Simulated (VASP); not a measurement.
# YSb (Pm-3m) in VASP: single point with HSE06

Aim: the single point of YSb with HSE06.

All numbers are computed with VASP 6.6.1; they aren't measurements. Logs are shortened: lines on timing, memory, paths and dates and some standing lists are left out, and cuts for length are marked.

**1. The cell of the first run**

Symmetry: Pm-3m, No. 221, cubic system. The conventional cell has a = 3.802 Å, b = 3.802 Å, c = 3.802 Å, α = 90.00°, β = 90.00°, γ = 90.00°. Y (site symmetry m-3m) has 8 Sb at 3.29 Å and 6 Y at 3.80 Å within 4.3 Å. Sb (site symmetry m-3m) has 8 Y at 3.29 Å and 6 Sb at 3.80 Å within 4.3 Å.

**2. Single point, HSE06**

The input, POSCAR:

```
YSb
1.0
    3.8024324500      0.0000000000      0.0000000000
    0.0000000000      3.8024324500      0.0000000000
    0.0000000000      0.0000000000      3.8024324500
Y Sb
1 1
Direct
    0.0000000000      0.0000000000      0.0000000000
    0.5000000000      0.5000000000      0.5000000000
```

The input, INCAR.step1:

```
PREC     = Accurate       # precision mode
ENCUT    = 520            # plane-wave cutoff, eV
EDIFF    = 1E-5           # SCF threshold, eV
ISMEAR   = -1             # smearing method
SIGMA    = 0.02           # smearing width, eV
LREAL    = False          # projectors in reciprocal space
LASPH    = True           # aspherical terms in the spheres
NELM     = 60             # most SCF steps
ALGO     = Normal         # electronic algorithm
ISIF     = 2              # what is computed and relaxed
LWAVE    = True           # write WAVECAR
LCHARG   = False          # write CHGCAR
NBANDS   = 15             # bands
GGA      = PE             # functional
```

The input, INCAR.step2:

```
PREC     = Accurate       # precision mode
ENCUT    = 520            # plane-wave cutoff, eV
EDIFF    = 1E-6           # SCF threshold, eV
ISMEAR   = -1             # smearing method
SIGMA    = 0.02           # smearing width, eV
LREAL    = False          # projectors in reciprocal space
LASPH    = True           # aspherical terms in the spheres
NELM     = 60             # most SCF steps
ALGO     = Normal         # electronic algorithm
ISIF     = 2              # what is computed and relaxed
LWAVE    = False          # write WAVECAR
LCHARG   = False          # write CHGCAR
GGA      = PE             # functional
LHFCALC  = True           # exact exchange
HFSCREEN = 0.2079         # screening, 1/A
PRECFOCK = Normal       
NBANDS   = 15             # bands
ISTART   = 1
```

The input, KPOINTS:

```
regular mesh
0
Gamma
  4 4 4
```

Potentials or basis: VASP PAW PBE potentials, release 64 (Y_sv, Sb).

Command:

```
> cat potpaw_PBE.64/Y_sv/POTCAR potpaw_PBE.64/Sb/POTCAR > POTCAR
> cp INCAR.step1 INCAR
> mpirun -np 1 vasp_std > vasp.out
> cp INCAR.step2 INCAR
> mpirun -np 1 vasp_std > vasp.out
```

OUTCAR:

```text
PREC = Accurate
   ENCUT = 520
   EDIFF = 1E-6
   ISMEAR = -1
   LREAL = False
   LASPH = True
   NELM = 60
   ISIF = 2
   GGA = PE
   LHFCALC = True
   HFSCREEN = 0.2079
   PRECFOCK = Normal
   ISTART = 1

 ion  position               nearest neighbor table
   1  0.000  0.000  0.000-   2 3.29   2 3.29   2 3.29   2 3.29   2 3.29   2 3.29   2 3.29   2 3.29

   2  0.500  0.500  0.500-   1 3.29   1 3.29   1 3.29   1 3.29   1 3.29   1 3.29   1 3.29   1 3.29

  LATTYP: Found a simple cubic cell.
 ALAT       =     3.8024324500

  Lattice vectors:

 A1 = (   3.8024324500,   0.0000000000,   0.0000000000)
 A2 = (   0.0000000000,   3.8024324500,   0.0000000000)
 A3 = (   0.0000000000,   0.0000000000,   3.8024324500)

Analysis of symmetry for initial positions (statically):
=====================================================================
 Subroutine PRICEL returns:
 Original cell was already a primitive cell.

 Routine SETGRP: Setting up the symmetry group for a
 simple cubic supercell.

 Subroutine GETGRP returns: Found 48 space group operations
 (whereof 48 operations were pure point group operations)
 out of a pool of 48 trial point group operations.

The static configuration has the point symmetry O_h .

Analysis of symmetry for dynamics (positions and initial velocities):
=====================================================================
 Subroutine PRICEL returns:
 Original cell was already a primitive cell.

 Routine SETGRP: Setting up the symmetry group for a
 simple cubic supercell.

 Subroutine GETGRP returns: Found 48 space group operations
 (whereof 48 operations were pure point group operations)
 out of a pool of 48 trial point group operations.

The dynamic configuration has the point symmetry O_h .

 Subroutine INISYM returns: Found 48 space group operations
 (whereof 48 operations are pure point group operations),
 and found     1 'primitive' translations

----------------------------------------------------------------------------------------

                                     Primitive cell

  volume of cell :      54.9774

  direct lattice vectors                    reciprocal lattice vectors
     3.802432450  0.000000000  0.000000000     0.262989550  0.000000000  0.000000000
     0.000000000  3.802432450  0.000000000     0.000000000  0.262989550  0.000000000
     0.000000000  0.000000000  3.802432450     0.000000000  0.000000000  0.262989550

  length of vectors
     3.802432450  3.802432450  3.802432450     0.262989550  0.262989550  0.262989550

  position of ions in fractional coordinates (direct lattice)
     0.000000000  0.000000000  0.000000000
     0.500000000  0.500000000  0.500000000

  ion indices of the primitive-cell ions
   primitive index   ion index
                 1           1
                 2           2

----------------------------------------------------------------------------------------

 KPOINTS: regular mesh

Automatic generation of k-mesh.
 Grid dimensions read from file:
 generate k-points for:    4    4    4

 Generating k-lattice:

  Cartesian coordinates                     Fractional coordinates (reciprocal lattice)
     0.065747388  0.000000000  0.000000000     0.250000000  0.000000000  0.000000000
     0.000000000  0.065747388  0.000000000     0.000000000  0.250000000  0.000000000
     0.000000000  0.000000000  0.065747388     0.000000000  0.000000000  0.250000000

  Length of vectors
     0.065747388  0.065747388  0.065747388

  Shift w.r.t. Gamma in fractional coordinates (k-lattice)
     0.000000000  0.000000000  0.000000000

 Subroutine IBZKPT returns following result:
 ===========================================

 Found     10 irreducible k-points:

 Following reciprocal coordinates:
            Coordinates               Weight
  0.000000  0.000000  0.000000      1.000000
  0.250000  0.000000  0.000000      6.000000
  0.500000  0.000000  0.000000      3.000000
  0.250000  0.250000  0.000000     12.000000
  0.500000  0.250000  0.000000     12.000000
  0.500000  0.500000  0.000000      3.000000
  0.250000  0.250000  0.250000      8.000000
  0.500000  0.250000  0.250000     12.000000
  0.500000  0.500000  0.250000      6.000000
  0.500000  0.500000  0.500000      1.000000
   k-points           NKPTS =     10   k-points in BZ     NKDIM =     64   number of bands    NBANDS=     15
   number of dos      NEDOS =    301   number of ions     NIONS =      2
   total plane-waves  NPLWV =  21952
   dimension x,y,z NGX =    28 NGY =   28 NGZ =   28
   dimension x,y,z NGXF=    56 NGYF=   56 NGZF=   56
   ions per type =               1   1
   NGX,Y,Z   is equivalent  to a cutoff of  12.24, 12.24, 12.24 a.u.
   NGXF,Y,Z  is equivalent  to a cutoff of  24.48, 24.48, 24.48 a.u.
 SYSTEM =  unknown system
   PREC   = accura    normal or accurate (medium, high low for compatibility)
   ISTART =      1    job   : 0-new  1-cont  2-samecut
   ICHARG =      0    charge: 1-file 2-atom 10-const
   ISPIN  =      1    spin polarized calculation?
   LNONCOLLINEAR =      F non collinear calculations
   LSORBIT =      F    spin-orbit coupling
   LASPH  =      T    aspherical Exc in radial PAW
   ENCUT  =  520.0 eV  38.22 Ry    6.18 a.u.   7.07  7.07  7.07*2*pi/ulx,y,z
   NELM   =     60;   NELMIN=  2; NELMDL=  0     # of ELM steps
   EDIFF  = 0.1E-05   stopping-criterion for ELM
   LREAL  =      F    real-space projection
   EDIFFG = 0.1E-04   stopping-criterion for IOM
   NSW    =      0    number of steps for IOM
   IBRION =     -1    ionic relax: 0-MD 1-quasi-New 2-CG
   NFREE  =      0    steps in history (QN), initial steepest desc. (CG)
   ISIF   =      2    stress and relaxation
   ISYM   =      3    0-nonsym 1-usesym 2-fastsym
   POTIM  = 0.5000    time-step for ionic-motion
   TEBEG  =    0.0;   TEEND  =   0.0 temperature during run
   PSTRESS=    0.0 pullay stress
   NELECT =      16.0000    total number of electrons
   NUPDOWN=      -1.0000    fix difference up-down
   EMIN   =  10.00;   EMAX   =-10.00  energy-range for DOS
   EFERMI =   0.00;   METHOD = LEGACY
   ISMEAR =    -1;   SIGMA  =   0.02  broadening in eV -4-tet -1-fermi 0-gaus
   EFERMI_NEDOS =   21; number of points for ismear=-14 and -15
   IALGO  =     38    algorithm
   IMIX   =      1    mixing-type and parameters
     AMIX     =   0.40;   BMIX     =  1.00
     AMIX_MAG =   1.60;   BMIX_MAG =  1.00
  volume/ion in A,a.u.               =      27.49       185.50
  Fermi-wavevector in a.u.,A,eV,Ry     =   1.084892  2.050149 16.013941  1.176991
  Thomas-Fermi vector in A             =   2.220993
   LORBIT       =      0    0 simple, 1 ext, 2 COOP (PROOUT), +10 PAW based schemes
   GGA     = PE    functional components
   LHFCALC =     T    Hartree Fock is set to
   PRECFOCK=normal    Normal, Fast or Accurate (Low or Medium for compatibility)
   ENCUT4O =  -1.0   cutoff for four orbital integrals eV
   NKREDX  =     1    reduce k-point grid by
   NKREDY  =     1    reduce k-point grid by
   NKREDZ  =     1    reduce k-point grid by
   AEXX    =    0.2500 exact exchange contribution
   HFSCREEN=    0.2079 screening length (either q_TF or 0.3 A-1)
   HFSCREENC=   0.2079 screening length for correlation (either q_TF or 0.3 A-1)
   ENCUTFOCK=  -1.0 apply spherical cutoff to Coloumb kernel
   IVDW    =     0    specifies the selected vdW correction
   LEPSILON=     F    determine dielectric tensor
   LRPA    =     F    only Hartree local field effects (RPA)
 non-spin polarized calculation
  energy-cutoff  :      520.00
  volume of cell :       54.98
 maximum number of plane-waves:      1498
  NGX = 24; NGY = 24; NGZ = 24

 number of electron      15.9999996 magnetization

 Free energy of the ion-electron system (eV)
  ---------------------------------------------------
  ext. energy  EPLUGINS =         0.00000000
  ---------------------------------------------------
  free energy    TOTEN  =       -14.24946498 eV

  energy without entropy =      -14.24764921  energy(sigma->0) =      -14.24855710

 E-fermi :   6.1593     XC(G=0):  -8.3504

 val. band max:        6.0328586668   @ k =   0.5000   0.2500   0.0000
 cond. band min:       6.1909336310   @ k =   0.2500   0.0000   0.0000
 fundamental gap:      0.1580749642
 Fermi energy:         6.1592759346

 k-point     1 :       0.0000    0.0000    0.0000
  band No.  band energies     occupation
      1     -40.4917      2.00000
      2     -19.0447      2.00000
      3     -19.0447      2.00000
      4     -19.0447      2.00000
      5      -5.6072      2.00000
      6       5.7743      2.00000
      7       5.7743      2.00000
      8       6.4156      0.00001
      9       6.4156      0.00001
     10       6.4156      0.00001
     11       9.7556      0.00000
     12       9.7556      0.00000
     13       9.7556      0.00000
     14       9.9851      0.00000
     15      15.5327      0.00000

 k-point     2 :       0.2500    0.0000    0.0000
  band No.  band energies     occupation
      1     -40.4860      2.00000
      2     -19.1527      2.00000
      3     -19.0316      2.00000
      4     -19.0316      2.00000
      5      -4.9531      2.00000
      6       2.5161      2.00000
      7       5.7726      2.00000
      8       5.7726      2.00000
      9       6.1909      0.34077
     10       8.1771      0.00000
     11       9.8867      0.00000
     12      10.8398      0.00000
     13      10.8398      0.00000
     14      12.1316      0.00000
     15      13.1599      0.00000

 k-point     3 :       0.5000    0.0000    0.0000
  band No.  band energies     occupation
      1     -40.4802      2.00000
      2     -19.2574      2.00000
      3     -19.0182      2.00000
      4     -19.0182      2.00000
      5      -3.9782      2.00000
      6       0.2867      2.00000
      7       5.2818      2.00000
      8       5.2818      2.00000
      9       6.7317      0.00000
     10      10.0273      0.00000
     11      10.9968      0.00000
     12      11.6169      0.00000
     13      11.8786      0.00000
     14      12.8346      0.00000
     15      12.8346      0.00000
[... 91 lines left out ...]
 k-point     9 :       0.5000    0.5000    0.2500
  band No.  band energies     occupation
      1     -40.4631      2.00000
      2     -19.1958      2.00000
      3     -19.1958      2.00000
      4     -19.0894      2.00000
      5      -2.9125      2.00000
      6       2.1459      2.00000
      7       2.1459      2.00000
      8       4.1943      2.00000
      9       6.8141      0.00000
     10       8.6508      0.00000
     11       8.6508      0.00000
     12      11.4316      0.00000
     13      12.0184      0.00000
     14      12.4194      0.00000
     15      14.2066      0.00000

 k-point    10 :       0.5000    0.5000    0.5000
  band No.  band energies     occupation
      1     -40.4579      2.00000
      2     -19.1749      2.00000
      3     -19.1749      2.00000
      4     -19.1749      2.00000
      5      -1.9849      2.00000
      6       1.8398      2.00000
      7       1.8398      2.00000
      8       1.8398      2.00000
      9       9.2684      0.00000
     10       9.2684      0.00000
     11       9.2684      0.00000
     12      11.4975      0.00000
     13      11.4975      0.00000
     14      13.2529      0.00000
     15      13.2529      0.00000

------------------------ aborting loop because EDIFF is reached ----------------------------------------

  FORCE on cell =-STRESS in cart. coord.  units (eV):
  Direction    XX          YY          ZZ          XY          YZ          ZX
  --------------------------------------------------------------------------------------
  -------------------------------------------------------------------------------------
  Total       -0.2920281     -0.2920281     -0.2920281     -0.0000000      0.0000000      0.0000000
  in kB       -8.5104141     -8.5104141     -8.5104141     -0.0000000      0.0000000      0.0000000
  external PRESSURE =      -8.5104141 kB  Pullay stress =       0.0000000 kB

 VOLUME and BASIS-vectors are now :
 -----------------------------------------------------------------------------
  energy-cutoff  :      520.00
  volume of cell :       54.98
      direct lattice vectors                 reciprocal lattice vectors
     3.802432450  0.000000000  0.000000000     0.262989550  0.000000000  0.000000000
     0.000000000  3.802432450  0.000000000     0.000000000  0.262989550  0.000000000
     0.000000000  0.000000000  3.802432450     0.000000000  0.000000000  0.262989550

 POSITION                                       TOTAL-FORCE (eV/Angst)
 -----------------------------------------------------------------------------------
      0.00000      0.00000      0.00000         0.000000      0.000000      0.000000
      1.90122      1.90122      1.90122         0.000000      0.000000      0.000000
 -----------------------------------------------------------------------------------
    total drift:                                0.000000      0.000000      0.000001

  FREE ENERGIE OF THE ION-ELECTRON SYSTEM (eV)
  ---------------------------------------------------
  free  energy   TOTEN  =       -14.2494649829 eV

  energy  without entropy=      -14.2476492116  energy(sigma->0) =      -14.24855710
```

Wall time 13 min (1 thread of Intel Xeon Platinum 8259CL at 2.50GHz (Skylake/Cascade Lake), shared host); peak memory 0.29 GiB.

What came out:

```yaml
Free_energy: -14.2495 eV
Pressure: -0.9 GPa
Band_gap_on_the_k_mesh: zero (bands 8 and 9 overlap by 0.22 eV)
```

Levels at points of the mesh, in eV from the Fermi level:
```tsv
k point	band 4	band 5	band 6	band 7	band 8	band 9	band 10	band 11	band 12	band 13
(0.00, 0.00, 0.00)	-25.20	-11.77	-0.38	-0.38	0.26	0.26	0.26	3.60	3.60	3.60
(0.50, 0.00, 0.00)	-25.18	-10.14	-5.87	-0.88	-0.88	0.57	3.87	4.84	5.46	5.72
(0.50, 0.50, 0.00)	-25.16	-9.65	-3.68	-3.68	-0.67	1.92	2.03	2.03	3.24	5.21
(0.50, 0.50, 0.50)	-25.33	-8.14	-4.32	-4.32	-4.32	3.11	3.11	3.11	5.34	5.34
```

Caveat: the k points lie up to 0.41 Å⁻¹ apart; the PAW data sets were made with another functional, which shifts forces and pressure a little; spin-orbit coupling is left out, which moves the levels of the heavy elements.
